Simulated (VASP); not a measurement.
A VASP calculation is set up with these files.

### KPOINTS
```
Automatic mesh
0
Gamma
10 10 5
0 0 0
```

File POSCAR:
```
Cd
1
    1.5197774136    -2.6324135192     0.0000000000
    1.5197934716     2.6324042994     0.0000000000
    0.0000000000     0.0000000000     5.7324470170
Cd
2
Direct
  0.3333330000   0.6666670000   0.2500000000
  0.6666670000   0.3333330000   0.7500000000
```

**INCAR**
```
SYSTEM = Cd
PREC = Accurate
ENCUT = 400
EDIFF = 1E-6
NELM = 100
ALGO = Normal
LREAL = .FALSE.
LASPH = .TRUE.
ISMEAR = 1
SIGMA = 0.1
GGA = PE
LMAXMIX = 4
LWAVE = .FALSE.
LCHARG = .FALSE.
ISIF = 2
```

POTCAR, in this order: Cd (PBE.64 set). Program: vasp_std.

Q: One choice in this input is risky. Which, and does it do harm here?

A: The risk: the lattice vectors carry noise near SYMPREC. Here it costs symmetry: VASP finds 8 operations instead of 24, and so needs 93 irreducible k-points instead of 42. The results are hardly touched: the run (PBE GGA, plane waves, VASP's PBE PAW potentials (set 64)) converges to nearly the same energy and pressure as with the clean hexagonal cell.
OSZICAR:
```
       N       E                     dE             d eps       ncg     rms          rms(c)
DAV:   1     0.141229427458E+03    0.14123E+03   -0.11653E+04  2992   0.122E+03
DAV:   2     0.126105609413E+01   -0.13997E+03   -0.13757E+03  3104   0.340E+02
DAV:   3    -0.158719041166E+01   -0.28482E+01   -0.28457E+01  3664   0.579E+01
DAV:   4    -0.159033477833E+01   -0.31444E-02   -0.31443E-02  3480   0.165E+00
DAV:   5    -0.159034400828E+01   -0.92300E-05   -0.92296E-05  3736   0.831E-02    0.395E+00
DAV:   6    -0.150582207336E+01    0.84522E-01   -0.25786E-01  3120   0.638E+00    0.323E+00
DAV:   7    -0.150220651169E+01    0.36156E-02   -0.27213E-02  3288   0.166E+00    0.158E+00
DAV:   8    -0.150268818226E+01   -0.48167E-03   -0.32773E-03  3224   0.809E-01    0.885E-02
DAV:   9    -0.150274243618E+01   -0.54254E-04   -0.31714E-05  3824   0.636E-02    0.317E-02
DAV:  10    -0.150277860886E+01   -0.36173E-04   -0.34076E-05  3312   0.675E-02    0.302E-03
DAV:  11    -0.150277854460E+01    0.64251E-07   -0.19411E-08  2248   0.135E-03
   1 F= -.15027785E+01 E0= -.15026595E+01  d E =-.357114E-03
```

The compound is Cd in the hcp structure. The cell was not relaxed at this level.
